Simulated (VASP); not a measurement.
Data:

```
CELL_PARAMETERS angstrom
      3.33109     0.00000     0.00000
      0.00000     3.33109     0.00000
      0.00000     0.00000    24.45643
ATOMIC_POSITIONS crystal
  Zr 0.00000 0.50000 0.35553
  Zr 0.50000 0.00000 0.45184
  Zr 0.00000 0.50000 0.54816
  Zr 0.50000 0.00000 0.64447
  C  0.00000 0.50000 0.45184
  C  0.50000 0.00000 0.35553
  C  0.00000 0.50000 0.64447
  C  0.50000 0.00000 0.54816
```

Computed with PBE GGA, VASP's PBE PAW potentials (set 64) (plane waves; VASP). Run with PREC = Normal, EDIFF = 1E-5, 450 eV cut-off, 8×8×1 Γ-centred mesh, first-order Methfessel-Paxton smearing of 0.10 eV, potentials Zr_sv C.

At this cut-off the stress carries a Pulay error, which pulls relaxed volumes low.

**Question.** The ions are relaxed. What does this cell relax into?

**Answer.** 
```
CELL_PARAMETERS angstrom
      3.33109     0.00000     0.00000
      0.00000     3.33109     0.00000
      0.00000     0.00000    24.45643
ATOMIC_POSITIONS crystal
  Zr 0.00000 0.50000 0.35927
  Zr 0.50000 0.00000 0.45258
  Zr 0.00000 0.50000 0.54742
  Zr 0.50000 0.00000 0.64073
  C  0.00000 0.50000 0.45154
  C  0.50000 0.00000 0.35585
  C  0.00000 0.50000 0.64415
  C  0.50000 0.00000 0.54846
```

**Question.** How much energy does the relaxation gain?

**Answer.** The energy (σ→0) changes by -14.8 meV/atom, in 8 ionic steps.

```
step  E(σ→0) (eV)  max force (eV/Å)  pressure (GPa)  volume (Å³)
----  -----------  ----------------  --------------  -----------
1        -75.5099             1.125           -2.72       271.37
2        -75.6152             0.291           -2.14       271.37
3        -75.6178             0.136           -2.04       271.37
4        -75.6217             0.105           -1.93       271.37
5        -75.6261             0.106           -1.74       271.37
6        -75.6233             0.180           -1.34       271.37
7        -75.6270             0.105           -1.61       271.37
8        -75.6285             0.027           -1.52       271.37
```

The cell is a thin slab with vacuum, built from ZrC (rock salt): (100) face.
